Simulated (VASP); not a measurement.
# A VASP study of BaTiO3 (Barioperovskite) (r2SCAN): structure first, properties next, part 2 of 5

Wanted: the relaxed cell of BaTiO3 (Barioperovskite) and its properties. The start is a cell from a database of measured crystal structures.

VASP 6.6.1; r2SCAN; plane waves and PAW (Ba_sv, Ti_sv, O).

So far, gap on the k-mesh (eV): step 2 (relaxing cell and atoms (r2SCAN)) 2.73. The relaxed cell has a, b, c = 3.980, 5.734, 5.763 Å (conventional setting).

### Step 3. Second relaxation

A relaxation keeps the plane waves of the cell it began with, so it is repeated from the new cell, on a basis made for it.

INCAR

```
SYSTEM = BaTiO3
PREC = Accurate
ENCUT = 520
EDIFF = 1E-06
NELM = 100
ISMEAR = 0
SIGMA = 0.05
LREAL = .FALSE.
ALGO = Normal
METAGGA = R2SCAN
LASPH = .TRUE.
NBANDS = 26
LORBIT = 11
LWAVE = .FALSE.
LCHARG = .FALSE.
KPAR = 4
IBRION = 2
NSW = 60
ISIF = 3
EDIFFG = -0.01
```

POSCAR

```
BaTiO3
1.0
    3.9800582646      0.0000000000      0.0000000000
    0.0000000000      2.8671609550      2.8814086414
    0.0000000000     -2.8671609550      2.8814086414
Ba Ti O
1 1 3
Direct
    0.0000000000      0.0075936221      0.0075936221
    0.5000000000      0.5231443017      0.5231443017
    0.0000000000      0.4910629772      0.4910629772
    0.5000000000      0.4943383536      0.9807407453
    0.5000000000      0.9807407453      0.4943383536
```

KPOINTS

```
Automatic mesh
0
Gamma
5 5 5
0 0 0
```

Potentials, in the order of the species: Ba_sv, Ti_sv and O (PBE family, release 64).

On the command line:

```bash
$ mpirun -np 4 vasp_std
```

The log of the run:

```text
[banner, memory and clock lines left out]
running    4 mpi-ranks, on    1 nodes
 distrk:  each k-point on    1 cores,    4 groups
 distr:  one band on    1 cores,    1 groups

 POSCAR found type information on POSCAR BaTiO
 POSCAR found :  3 types and       5 ions
 [... a notice as in an earlier step ...]

 LDA part: xc-table for (None), standard interpolation
 POSCAR, INCAR and KPOINTS ok, starting setup
 FFT: planning ... GRIDC
 FFT: planning ... GRID_SOFT
 FFT: planning ... GRID
 WAVECAR not read
 entering main loop
       N       E                     dE             d eps       ncg     rms          rms(c)
DAV:   1     0.414106147061E+03    0.41411E+03   -0.21632E+04  1404   0.171E+03
DAV:   2    -0.495134549818E+02   -0.46362E+03   -0.44822E+03  1664   0.465E+02
DAV:   3    -0.946701984908E+02   -0.45157E+02   -0.44942E+02  2014   0.143E+02
DAV:   4    -0.969085726630E+02   -0.22384E+01   -0.22343E+01  2056   0.274E+01
DAV:   5    -0.969886042089E+02   -0.80032E-01   -0.80015E-01  2000   0.395E+00    0.233E+01
DAV:   6    -0.735689275116E+02    0.23420E+02   -0.44739E+01  2122   0.749E+01    0.671E+00
DAV:   7    -0.742230573650E+02   -0.65413E+00   -0.50297E+00  1756   0.145E+01    0.514E+00
DAV:   8    -0.742430764417E+02   -0.20019E-01   -0.42795E-01  1936   0.550E+00    0.192E+00
DAV:   9    -0.742741372279E+02   -0.31061E-01   -0.12718E-01  1806   0.279E+00    0.657E-01
DAV:  10    -0.742806111755E+02   -0.64739E-02   -0.10914E-01  1598   0.184E+00    0.831E-01
DAV:  11    -0.742729861290E+02    0.76250E-02   -0.58831E-02  2040   0.225E+00    0.265E-01
DAV:  12    -0.742717930131E+02    0.11931E-02   -0.39328E-03  1956   0.586E-01    0.536E-02
DAV:  13    -0.742717833537E+02    0.96594E-05   -0.28445E-04  1912   0.149E-01    0.321E-02
DAV:  14    -0.742717706693E+02    0.12684E-04   -0.72378E-05  1824   0.655E-02    0.169E-02
DAV:  15    -0.742717678030E+02    0.28663E-05   -0.82190E-06  1752   0.274E-02    0.674E-03
DAV:  16    -0.742717668250E+02    0.97795E-06   -0.60085E-06  1764   0.183E-02
   1 F= -.74271767E+02 E0= -.74271767E+02  d E =-.742718E+02
 curvature:   0.00 expect dE= 0.000E+00 dE for cont linesearch  0.000E+00
 trial: gam= 0.00000 g(F)=  0.354E-05 g(S)=  0.121E-04 ort = 0.000E+00 (trialstep = 0.100E+01)
 search vector abs. value=  0.156E-04
 reached required accuracy - stopping structural energy minimisation
```

Run time: 32 s. Hardware: 4 MPI ranks of Intel Xeon Platinum 8559C (Emerald Rapids), shared host; peak memory 0.77 GiB; 2.1 min of CPU time.

OUTCAR, selected parts (step 3):

```text
  LATTYP: Found a base centered orthorhombic cell.
 ALAT       =     5.7343219100
 B/A-ratio  =     1.0049692663
 C/A-ratio  =     0.6940765320

The static configuration has the point symmetry C_2v.

 Found     27 irreducible k-points:

   ENCUT  =  520.0 eV  38.22 Ry    6.18 a.u.   7.40  7.56  7.56*2*pi/ulx,y,z

   NELECT =      40.0000    total number of electrons

 E-fermi :   3.5130

 k-point     1 :       0.0000    0.0000    0.0000
  band No.  band energies     occupation
    ...
     16       1.9812      2.00000
     17       2.1923      2.00000
     18       2.7812      2.00000
     19       2.8005      2.00000
     20       2.8682      2.00000
     21       5.9177      0.00000
     22       6.1121      0.00000
     23       6.1888      0.00000
     24       7.9112      0.00000
     25       7.9745      0.00000
    ...

 k-point     2 :       0.2000    0.0000    0.0000
  band No.  band energies     occupation
    ...
     16       1.5992      2.00000
     17       1.9949      2.00000
     18       2.1058      2.00000
     19       2.6192      2.00000
     20       2.7948      2.00000
     21       6.1447      0.00000
     22       6.4202      0.00000
     23       6.4929      0.00000
     24       7.9682      0.00000
     25       8.7518      0.00000
    ...

  Total       -0.0315143     -0.0138878      0.0079429      0.0000000      0.0000000      0.0000000
  in kB       -0.7677902     -0.3383520      0.1935148      0.0000000      0.0000000      0.0000000
  external PRESSURE =      -0.3042091 kB  Pullay stress =       0.0000000 kB

 POSITION                                       TOTAL-FORCE (eV/Angst)
 -----------------------------------------------------------------------------------
      0.00000      0.00000      0.04376         0.000000      0.000000     -0.001602
      1.99003      0.00000      3.01479         0.000000      0.000000     -0.005038
      0.00000      0.00000      2.82991         0.000000      0.000000      0.005551
      1.99003     -1.39459      4.25031         0.000000      0.002653      0.000545
      1.99003      1.39459      4.25031         0.000000     -0.002653      0.000545
 -----------------------------------------------------------------------------------
    total drift:                                0.000000      0.000001      0.005687

  FREE ENERGIE OF THE ION-ELECTRON SYSTEM (eV)
  ---------------------------------------------------
  free  energy   TOTEN  =       -74.2717668250 eV

  energy  without entropy=      -74.2717668250  energy(sigma->0) =      -74.27176683

 total charge
# of ion       s       p       d       tot
------------------------------------------
    1        2.017   5.665   0.290   7.971
    2        2.215   6.266   1.704  10.185
    3        1.566   3.496   0.000   5.062
    4        1.570   3.493   0.000   5.063
    5        1.570   3.493   0.000   5.063
--------------------------------------------------
tot          8.938  22.412   1.994  33.345

[... 6 parts as in an earlier step ...]

[... 6 further parts left out ...]
```

Little changed from the start: no atom moved by 0.005 Å and no cell edge by 0.1 %.

Numbers from this step:

```
free energy (TOTEN)             : -74.2718 eV
pressure                        : -0.03042 GPa
SCF cycles over all ionic steps : 16
gap on the k-mesh               : 2.730 eV
least direct gap on the k-mesh  : 3.050 eV
```

It ends with a largest force of 0.006 eV/Å and a pressure of -0.03 GPa. The volume moved by under 0.01 %: the run met its threshold at the first step.

### Step 4. Single point with fields (r2SCAN)

A single point on the relaxed cell gives a clean self-consistent state, with density, ELF and potential written out.

Changes to INCAR since step 3:

```diff
@@ -14,7 +14,5 @@
 LWAVE = .FALSE.
-LCHARG = .FALSE.
-KPAR = 4
-IBRION = 2
-NSW = 60
-ISIF = 3
-EDIFFG = -0.01
+LCHARG = .TRUE.
+ISIF = 2
+LELF = .TRUE.
+LVHAR = .TRUE.
```

POSCAR is that of step 3.

KPOINTS is that of step 3.

On the command line:

```bash
$ mpirun -np 4 vasp_std
```

The log of the run:

```text
[banner, memory and clock lines left out]
running    4 mpi-ranks, on    1 nodes
 distrk:  each k-point on    4 cores,    1 groups
 distr:  one band on    1 cores,    4 groups

 POSCAR found type information on POSCAR BaTiO
 POSCAR found :  3 types and       5 ions
 [... a notice as in an earlier step ...]

 LDA part: xc-table for (None), standard interpolation
|                                                                             |
|           W    W    AA    RRRRR   N    N  II  N    N   GGGG   !!!           |
|           W    W   A  A   R    R  NN   N  II  NN   N  G    G  !!!           |
|           W    W  A    A  R    R  N N  N  II  N N  N  G       !!!           |
|           W WW W  AAAAAA  RRRRR   N  N N  II  N  N N  G  GGG   !            |
|           WW  WW  A    A  R   R   N   NN  II  N   NN  G    G                |
|           W    W  A    A  R    R  N    N  II  N    N   GGGG   !!!           |
|                                                                             |
|     The number of bands has been changed from the values supplied in        |
|     The orbitals not found in the WAVECAR file will be initialized with     |
|     random numbers, which is usually adequate. For correlated               |
|     calculations, however, you should redo the groundstate calculation.     |
|     I found NBANDS = 26. Now, NBANDS = 28.                                  |
|                                                                             |

 POSCAR, INCAR and KPOINTS ok, starting setup
 FFT: planning ... GRIDC
 FFT: planning ... GRID_SOFT
 FFT: planning ... GRID
 WAVECAR not read
 entering main loop
       N       E                     dE             d eps       ncg     rms          rms(c)
DAV:   1     0.409102057222E+03    0.40910E+03   -0.21239E+04  1512   0.159E+03
DAV:   2    -0.483436300486E+02   -0.45745E+03   -0.43616E+03  1752   0.443E+02
DAV:   3    -0.945388422767E+02   -0.46195E+02   -0.45813E+02  2100   0.138E+02
DAV:   4    -0.969095392858E+02   -0.23707E+01   -0.23646E+01  2348   0.264E+01
DAV:   5    -0.969882622012E+02   -0.78723E-01   -0.78708E-01  2028   0.369E+00    0.233E+01
DAV:   6    -0.735705732013E+02    0.23418E+02   -0.38516E+01  2156   0.696E+01    0.654E+00
DAV:   7    -0.742298060932E+02   -0.65923E+00   -0.50653E+00  1896   0.142E+01    0.532E+00
DAV:   8    -0.742407328866E+02   -0.10927E-01   -0.37439E-01  2008   0.505E+00    0.222E+00
DAV:   9    -0.742754129981E+02   -0.34680E-01   -0.14263E-01  1792   0.286E+00    0.667E-01
DAV:  10    -0.742788135283E+02   -0.34005E-02   -0.87312E-02  1852   0.162E+00    0.796E-01
DAV:  11    -0.742722309725E+02    0.65826E-02   -0.15991E-02  2004   0.120E+00    0.231E-01
DAV:  12    -0.742718050878E+02    0.42588E-03   -0.21809E-03  2080   0.409E-01    0.553E-02
DAV:  13    -0.742717700919E+02    0.34996E-04   -0.33929E-04  1708   0.123E-01    0.155E-02
DAV:  14    -0.742717788772E+02   -0.87853E-05   -0.11306E-04  2000   0.105E-01    0.373E-02
DAV:  15    -0.742717683803E+02    0.10497E-04   -0.27702E-05  1892   0.476E-02    0.124E-02
DAV:  16    -0.742717670845E+02    0.12958E-05   -0.90474E-06  2036   0.239E-02    0.531E-03
DAV:  17    -0.742717666437E+02    0.44078E-06   -0.27886E-06  1420   0.106E-02
   1 F= -.74271767E+02 E0= -.74271767E+02  d E =-.307058E-30
```

It took 32 s on 4 MPI ranks; peak memory 0.56 GiB.

From OUTCAR (step 4):

```text
The static configuration has the point symmetry C_2v.

 Found     27 irreducible k-points:

   k-points           NKPTS =     27   k-points in BZ     NKDIM =     27   number of bands    NBANDS=     28

   NELECT =      40.0000    total number of electrons

 E-fermi :   3.5864

 k-point     1 :       0.0000    0.0000    0.0000
  band No.  band energies     occupation
    ...
     16       1.9819      2.00000
     17       2.1930      2.00000
     18       2.7819      2.00000
     19       2.8013      2.00000
     20       2.8690      2.00000
     21       5.9179      0.00000
     22       6.1124      0.00000
     23       6.1890      0.00000
     24       7.9114      0.00000
     25       7.9748      0.00000
    ...

 k-point     2 :       0.2000    0.0000    0.0000
  band No.  band energies     occupation
    ...
     16       1.5999      2.00000
     17       1.9956      2.00000
     18       2.1064      2.00000
     19       2.6199      2.00000
     20       2.7956      2.00000
     21       6.1449      0.00000
     22       6.4204      0.00000
     23       6.4931      0.00000
     24       7.9684      0.00000
     25       8.7521      0.00000
    ...

  Total       -0.0446273     -0.0274133     -0.0058308      0.0000000      0.0000000      0.0000000
  in kB       -1.0872633     -0.6678765     -0.1420574      0.0000000      0.0000000      0.0000000
  external PRESSURE =      -0.6323991 kB  Pullay stress =       0.0000000 kB

 POSITION                                       TOTAL-FORCE (eV/Angst)
 -----------------------------------------------------------------------------------
      0.00000      0.00000      0.04376         0.000000      0.000000     -0.001580
      1.99003      0.00000      3.01479         0.000000      0.000000     -0.004893
      0.00000      0.00000      2.82991         0.000000      0.000000      0.005397
      1.99003     -1.39459      4.25031         0.000000      0.002603      0.000538
      1.99003      1.39459      4.25031         0.000000     -0.002603      0.000538
 -----------------------------------------------------------------------------------
    total drift:                                0.000000      0.000001      0.005749

  FREE ENERGIE OF THE ION-ELECTRON SYSTEM (eV)
  ---------------------------------------------------
  free  energy   TOTEN  =       -74.2717666437 eV

  energy  without entropy=      -74.2717666437  energy(sigma->0) =      -74.27176664

 total charge
# of ion       s       p       d       tot
------------------------------------------
    1        2.017   5.665   0.290   7.971
    2        2.215   6.266   1.705  10.186
    3        1.566   3.496   0.000   5.062
    4        1.570   3.492   0.000   5.063
    5        1.570   3.492   0.000   5.063
--------------------------------------------------
tot          8.938  22.412   1.994  33.344

[... 7 parts as in an earlier step ...]

[... 5 further parts left out ...]
```

This step gave:

| Item | Value |
| --- | --- |
| electronic steps | 17 |
| bands | 28 |
| Fermi energy | 3.586 eV |
| pressure | -0.06324 GPa |
| gap on the k-mesh | 2.729 eV |
| least direct gap on the k-mesh | 3.049 eV |

Valence electrons inside each PAW sphere by angular momentum. Sphere charges, by row:

```
atom  s (e)  p (e)  d (e)  tot (e)
 Ba1  2.017  5.665   0.29    7.971
 Ti2  2.215  6.266  1.705    10.19
  O3  1.566  3.496      0    5.062
  O4   1.57  3.492      0    5.063
  O5   1.57  3.492      0    5.063
```

Electrostatic potential energy in the ac plane of the conventional cell at fractional y = 0.000, with atoms of Ba and Ti and O within 0.2 Å of it. With pseudopotentials it is smooth inside the atoms' cores, unlike the true potential.

Values in eV, 20 rows by 14 columns, each cell a mean:
```
-28 -24 -17 -10  -4   0   3   3   2  -2  -7 -13 -20 -26
-20 -17 -12  -7  -3   1   3   3   3   0  -5  -9 -15 -19
-12 -11  -8  -4   0   2   4   4   3   2  -2  -6  -9 -12
 -6  -5  -3   0   2   3   4   4   3   3   1  -2  -4  -6
  0   0   1   2   2   2   2   2   2   2   2   1   0   0
  3   3   3   2   0  -2  -4  -4  -3  -1   1   2   3   3
  4   4   3   1  -3 -13 -24 -27 -20  -9  -1   2   4   4
 -7  -1   1  -1 -15 -35 -49 -51 -45 -27  -7   0   1  -4
-42 -26  -5  -4 -24 -48 -55 -55 -54 -40 -13  -2 -12 -35
-47 -46 -15  -5 -27 -50 -55 -55 -55 -43 -15  -4 -29 -50
-49 -43 -13  -3 -20 -42 -54 -55 -51 -34 -10  -3 -25 -50
-34 -19  -2   0  -8 -24 -37 -41 -33 -17  -3   0  -7 -27
 -2   1   3   2  -1  -6 -13 -15 -10  -4   0   3   3   0
  3   4   4   3   2   0   0  -1   0   1   2   3   4   3
  0   1   2   2   3   3   3   3   3   3   3   2   1   1
 -5  -4  -2   0   2   3   4   4   4   3   1  -1  -3  -5
-11 -10  -7  -4   0   3   4   4   4   2  -1  -5  -8 -11
-19 -17 -12  -7  -2   2   3   4   3   0  -4  -9 -14 -18
-28 -23 -16 -10  -4   0   3   3   2  -1  -6 -12 -19 -25
-33 -27 -18 -11  -5   0   2   3   1  -2  -7 -14 -22 -30
```
Columns run along a (4.0 Å; values clipped at the 3rd and 97th percentile), rows up along c (5.8 Å), edges of the conventional cell, whose origin can differ from the input's. Atoms in or near the plane, at fractional coordinates: Ba at (0.00, 0.01), Ti at (0.50, 0.52), O at (0.00, 0.49).

ELF in the ac plane of the conventional cell at fractional y = 0.000, with atoms of Ba and Ti and O within 0.2 Å of it. It is the smooth field of the valence electrons, not physical close to the nuclei.

Ten even steps from '0' (0.01) to '9' (0.96), each cell a mean:
```
57886100037986
88884000016888
98851000002689
76410000000256
11000000000011
11000000000011
55300122100145
87611367520378
78732699841588
57732699842676
57742478632686
88731244311588
77520011101467
33200000000123
11000000000001
54310000000245
88741000002688
88873000015888
67885100027987
36896200048975
```
Columns run along a (4.0 Å), rows up along c (5.8 Å), edges of the conventional cell, whose origin can differ from the input's. Atoms in or near the plane, at fractional coordinates: Ba at (0.00, 0.01), Ti at (0.50, 0.52), O at (0.00, 0.49).

Valence density in the ac plane of the conventional cell at fractional y = 0.000, with atoms of Ba and Ti and O within 0.2 Å of it. It is the smooth field of the valence electrons, not physical close to the nuclei.

Ten steps, logarithmic in the rise over the least value, from '_' (0 e/Å³) to '@' (14 e/Å³), each cell a mean:
```
--==++==::________..--==++==
++++==--..________..::====++
====--::..__________..--====
--::::..______________..::--
....______........______....
....______..::::....______..
::::......::====--::......::
++==--::--++####**==::::--==
##**==--==##@@@@%%**----++##
%%##++--++##@@@@%%**====**%%
%%##++--==**%%%%##++--==**%%
##**==::::==++**++--::--++**
==--::......::--::....::--==
::....______....______....::
......__________________....
::::....______________..::::
====--::..__________..::--==
++++==--..________..::====++
====++==::________..--==++==
..==++==::..______..--====--
```
Columns run along a (4.0 Å), rows up along c (5.8 Å), edges of the conventional cell, whose origin can differ from the input's. Atoms in or near the plane, at fractional coordinates: Ba at (0.00, 0.01), Ti at (0.50, 0.52), O at (0.00, 0.49).

In this run the pressure is -0.06 GPa, small enough to go on.

(Continued in part 3 of 5.)

[Lines on the potential files, build, host, timing and source positions are cut from VASP's logs without a mark.]

[Logs are printed without paths, hosts, clocks, repeated set-up lines and the standing remarks that a program may print on its own settings, such as how far it seeks lower states.]

[Hosts, paths, dates, database ids (printed as entryN), source tags and the programs' standing remarks are cut or masked in the printed files.]

[A measured line is paired with the nearest computed mode of its activity, which favours agreement.]

[In band tables of VASP the shares of atoms and orbitals are scaled to a sum of 1 inside the atoms' spheres.]
